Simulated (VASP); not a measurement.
Here is the system:

```xyz
3
Lattice="-0.0606 3.0279 3.0279 2.9674 0.0000 2.9674 3.0279 3.0279 -0.0606" Properties=species:S:1:pos:R:3 pbc="T T T"
Al     1.4837     1.5140     1.4837
Al     4.4510     4.5419     4.4510
Au     0.0000     0.0000     0.0000
```

The numbers are results of PBE GGA, VASP's PBE PAW potentials (set 64) (plane waves; VASP), not measurements. Settings: 480 eV cut-off, 8×8×8 Γ-centred mesh, first-order Methfessel-Paxton smearing of 0.10 eV, potentials Al Au.

Question: The ions are relaxed. What does this cell relax into?

Answer: 
```xyz
3
Lattice="-0.0606 3.0279 3.0279 2.9674 0.0000 2.9674 3.0279 3.0279 -0.0606" Properties=species:S:1:pos:R:3 pbc="T T T"
Al     1.4837     1.5494     1.4837
Al     4.4510     4.5064     4.4510
Au     0.0000     0.0000     0.0000
```
Space group Immm (71), at a tolerance of 0.03 Å.

Question: How much energy does the relaxation gain?

Answer: The energy (σ→0) changes by -3.1 meV/atom, in 4 ionic steps.

The compound is AuAl2 in the fluorite structure. This cell was strained or had an atom moved on purpose. Symmetry was kept, so distortions that lower it aren't found. The electron count is odd and the run is not spin-polarised, which forces a metal.
